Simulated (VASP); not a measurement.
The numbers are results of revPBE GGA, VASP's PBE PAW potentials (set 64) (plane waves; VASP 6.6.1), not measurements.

VASP ran on this input.

INCAR:
```
ISMEAR  =  1
ALGO  =  Normal
GGA  =  RE   # revPBE
SYSTEM  =  Nb
ISIF  =  2
ENCUT  =  520   # plane-wave cut-off (eV)
EDIFF  =  1E-7
PREC  =  Accurate
SIGMA  =  0.1
LREAL  =  .FALSE.
LWAVE  =  .FALSE.
LASPH  =  .TRUE.
LMAXMIX  =  4
NELM  =  100   # most electronic steps
LCHARG  =  .FALSE.
```

**POSCAR**
```
Nb
1
   -1.6944170576     1.6944170576     1.6944170576
    1.6944170576    -1.6944170576     1.6944170576
    1.6944170576     1.6944170576    -1.6944170576
Nb
1
Direct
  0.0000000000   0.0000000000   0.0000000000
```

KPOINTS:
```
K-points
0
gamma
15 15 15
0 0 0
```

POTCAR, in this order: Nb_sv (PBE.64 set). Program: vasp_std.

**Question.** Predict the energy per atom (σ→0), pressure, band gap (on the k-mesh).

**Answer.** 
```yaml
energy per atom (σ→0): -9.775 eV/atom
band gap (on the k-mesh): none (metal, semimetal or under 0.01 eV)
pressure: -8.76 GPa
```

File OSZICAR:
```
...
DAV:   6    -0.982004008920E+01    0.43031E+00   -0.87145E-01  3708   0.122E+01    0.216E+00
DAV:   7    -0.976982608786E+01    0.50214E-01   -0.26200E-01  3748   0.664E+00    0.994E-01
DAV:   8    -0.977508379021E+01   -0.52577E-02   -0.12983E-02  2724   0.172E+00    0.869E-02
DAV:   9    -0.977506893769E+01    0.14853E-04   -0.15043E-03  4262   0.506E-01    0.389E-02
DAV:  10    -0.977508756188E+01   -0.18624E-04   -0.33893E-05  2880   0.950E-02    0.133E-02
DAV:  11    -0.977508157521E+01    0.59867E-05   -0.45245E-06  3508   0.346E-02    0.220E-03
DAV:  12    -0.977508160419E+01   -0.28971E-07   -0.71248E-08  1756   0.386E-03
   1 F= -.97750816E+01 E0= -.97746467E+01  d E =-.130470E-02
```

The compound is Nb in the bcc structure. This cell is one point of a volume scan, at 1.06 of the reference volume.
